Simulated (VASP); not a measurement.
These are PBE GGA, VASP's PBE PAW potentials (set 64) (plane waves; VASP 6.6.1) values and carry that method's errors.

Input for VASP

File POSCAR:
```
Si2W
3.8175480
 -0.4120359456   0.4120359456   1.0000000000
  0.4120359456  -0.4120359456   1.0000000000
  0.4120359456   0.4120359456  -1.0000000000
Si W
2 1
Direct
  0.3349900000   0.3349900000   0.0000000000
  0.6650100000   0.6650100000   0.0000000000
  0.0000000000   0.0000000000   0.0000000000
```

**INCAR**
```
! general
SYSTEM   =  Si2W
PREC     =  Accurate
ENCUT    =  300
LREAL    =  .FALSE.
LASPH    =  .TRUE.

! electronic loop
EDIFF    =  1E-6
NELM     =  100
ALGO     =  Normal
LMAXMIX  =  6

! smearing
ISMEAR   =  -1
SIGMA    =  0.05

! functional
GGA      =  PE

! ions
ISIF     =  2

! output
LWAVE    =  .FALSE.
LCHARG   =  .FALSE.
```

**KPOINTS**
```
Regular mesh
0
Gamma
6 6 6
0 0 0
```

POTCAR, in this order: Si W_sv (PBE.64 set). Program: vasp_std.

What VASP printed:

File OUTCAR:
```
 ion  position               nearest neighbor table
   1  0.335  0.335  0.000-   2 2.52   3 2.56   3 2.56   3 2.56   3 2.56   3 2.56   2 2.58   2 2.58
                             2 2.58   2 2.58
   2  0.665  0.665  0.000-   1 2.52   3 2.56   3 2.56   3 2.56   3 2.56   3 2.56   1 2.58   1 2.58
                             1 2.58   1 2.58
   3  0.000  0.000  0.000-   2 2.56   2 2.56   2 2.56   1 2.56   2 2.56   1 2.56   1 2.56   1 2.56
                             1 2.56   2 2.56
  LATTYP: Found a body centered tetragonal cell.
 ALAT       =     3.1459340000
 C/A-ratio  =     2.4269727210
 Subroutine PRICEL returns:
 Original cell was already a primitive cell.
 Subroutine GETGRP returns: Found 16 space group operations
The static configuration has the point symmetry D_4h.
The dynamic configuration has the point symmetry D_4h.
 Subroutine INISYM returns: Found 16 space group operations
 Subroutine IBZKPT returns following result:
 Found     30 irreducible k-points:

 Following reciprocal coordinates:
            Coordinates               Weight
  0.000000  0.000000  0.000000      1.000000
  0.166667  0.000000  0.000000      8.000000
  0.333333 -0.000000  0.000000      8.000000
  0.500000 -0.000000  0.000000      4.000000
  0.166667  0.166667  0.000000      8.000000
  0.333333  0.166667  0.000000     16.000000
  0.500000  0.166667  0.000000     16.000000
 -0.333333  0.166667  0.000000     16.000000
 -0.166667  0.166667  0.000000      4.000000
  0.333333  0.333333  0.000000      8.000000
  0.500000  0.333333  0.000000     16.000000
 -0.333333  0.333333  0.000000      4.000000
  0.500000  0.500000  0.000000      2.000000
  0.166667  0.166667  0.166667      8.000000
  0.333333  0.166667  0.166667      8.000000
 -0.166667  0.166667  0.166667      4.000000
  0.333333  0.333333  0.166667      4.000000
 -0.333333  0.333333  0.166667      8.000000
 -0.166667  0.333333  0.166667      8.000000
...
```

OSZICAR:
```
       N       E                     dE             d eps       ncg     rms          rms(c)
DAV:   1     0.882225286167E+02    0.88223E+02   -0.81704E+03   908   0.101E+03
DAV:   2    -0.226275297982E+02   -0.11085E+03   -0.10921E+03  1040   0.275E+02
DAV:   3    -0.253592855520E+02   -0.27318E+01   -0.26854E+01  1194   0.405E+01
DAV:   4    -0.253779415102E+02   -0.18656E-01   -0.18654E-01  1040   0.365E+00
DAV:   5    -0.253781045814E+02   -0.16307E-03   -0.16307E-03  1173   0.342E-01    0.291E+01
DAV:   6    -0.246863819926E+02    0.69172E+00   -0.35294E+00  1047   0.147E+01    0.110E+01
DAV:   7    -0.246059503034E+02    0.80432E-01   -0.15867E-01  1012   0.262E+00    0.468E+00
DAV:   8    -0.245888088576E+02    0.17141E-01   -0.26532E-02  1110   0.143E+00    0.303E-01
DAV:   9    -0.245884524319E+02    0.35643E-03   -0.97191E-04  1110   0.243E-01    0.166E-01
DAV:  10    -0.245883881303E+02    0.64302E-04   -0.21835E-04  1110   0.146E-01    0.398E-02
DAV:  11    -0.245883845984E+02    0.35319E-05   -0.20808E-05  1117   0.363E-02    0.123E-02
DAV:  12    -0.245883848615E+02   -0.26316E-06   -0.82226E-07   697   0.712E-03
   1 F= -.24588385E+02 E0= -.24588166E+02  d E =-.436991E-03
```

**OUTCAR**
```
------------------------ aborting loop because EDIFF is reached ----------------------------------------
  FORCE on cell =-STRESS in cart. coord.  units (eV):
  Direction    XX          YY          ZZ          XY          YZ          ZX
  --------------------------------------------------------------------------------------
  Total        4.6578729      4.6578729      5.8003570      0.0000000     -0.0000000      0.0000000
  in kB      197.5215537    197.5215537    245.9696867      0.0000000     -0.0000000      0.0000000
  external PRESSURE =     213.6709314 kB  Pullay stress =       0.0000000 kB
  volume of cell :       37.78
      direct lattice vectors                 reciprocal lattice vectors
    -1.572967000  1.572967000  3.817548000     0.000000000  0.317870623  0.130974123
     1.572967000 -1.572967000  3.817548000     0.317870623  0.000000000  0.130974123
     1.572967000  1.572967000 -3.817548000     0.317870623  0.317870623  0.000000000
 POSITION                                       TOTAL-FORCE (eV/Angst)
 -----------------------------------------------------------------------------------
      0.00000      0.00000      2.55768        -0.000000     -0.000000     -0.340732
      0.00000      0.00000      5.07742        -0.000000     -0.000000      0.340732
      0.00000      0.00000      0.00000         0.000000      0.000000      0.000000
 -----------------------------------------------------------------------------------
    total drift:                               -0.000000      0.000000      0.000000
  FREE ENERGIE OF THE ION-ELECTRON SYSTEM (eV)
  ---------------------------------------------------
  free  energy   TOTEN  =       -24.5883848615 eV

  energy  without entropy=      -24.5879478705  energy(sigma->0) =      -24.58816637
```
(Selected blocks of OUTCAR.)

At this cut-off the stress carries a Pulay error, which pulls relaxed volumes low.

The structure comes from a computed database's Si2W entry; how it stands against other phases isn't given here. The entry's cell was scaled and not relaxed at this level: it is compressed, hence the pressure of about 21 GPa. The k-mesh is coarse (spacing up to 0.47 per Å, 2π included), so the numbers may not be converged in it. The run is one of a series of settings (KPOINTS 6×6×6 Γ-centred mesh against the base run), some of them coarse on purpose.
